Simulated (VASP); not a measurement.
VASP runs on YSi (space group Cmcm) share one base input (LDA (Ceperley-Alder, Perdew-Zunger), plane waves, VASP's LDA PAW potentials (set 64)) and change the settings named in each case.

### POSCAR
```
YSi
1.0
  2.1433000000  -5.2837750000   0.0000000000
  2.1433000000   5.2837750000   0.0000000000
  0.0000000000   0.0000000000   3.8336500000
Y Si
2 2
Direct
  0.1406300000   0.8593700000   0.2500000000
  0.8593700000   0.1406300000   0.7500000000
  0.4244800000   0.5755200000   0.2500000000
  0.5755200000   0.4244800000   0.7500000000
```

### INCAR
```
SYSTEM = YSi
PREC = Accurate
ENCUT = 300
EDIFF = 1E-6
NELM = 100
ALGO = Normal
LREAL = .FALSE.
LASPH = .TRUE.
ISMEAR = -1
SIGMA = 0.1
LMAXMIX = 4
LWAVE = .FALSE.
LCHARG = .FALSE.
ISIF = 2
```

### KPOINTS
```
Automatic mesh
0
Gamma
6 6 6
0 0 0
```

POTCAR, in this order: Y_sv Si (LDA.64 set). Program: vasp_std.

### Question
The input is changed, and against the base run the energy per atom (σ→0) drops by 0.010 eV/atom; the pressure decreases by 0.02 GPa; the largest force goes up by 0.032 eV/Å. Name the change that produced these shifts.
(A) KPOINTS 4×4×4 Γ-centred mesh
(B) GGA = PS, POTCAR Y_sv Si (PBE.64 set)
(C) GGA_COMPAT = .FALSE., LNONCOLLINEAR = .TRUE., LSORBIT = .TRUE., MAGMOM = 0.0 0.0 0.0 0.0 0.0 0.0 0.0 0.0 0.0 0.0 0.0 0.0, program vasp_ncl

### Answer
A, KPOINTS 4×4×4 Γ-centred mesh

At this cut-off the stress carries a Pulay error, which pulls relaxed volumes low.

The structure comes from a computed database's YSi entry (Cmcm); how it stands against other phases isn't given here. The cell was not relaxed at this level, forces remain on its atoms, and it may have been scaled.
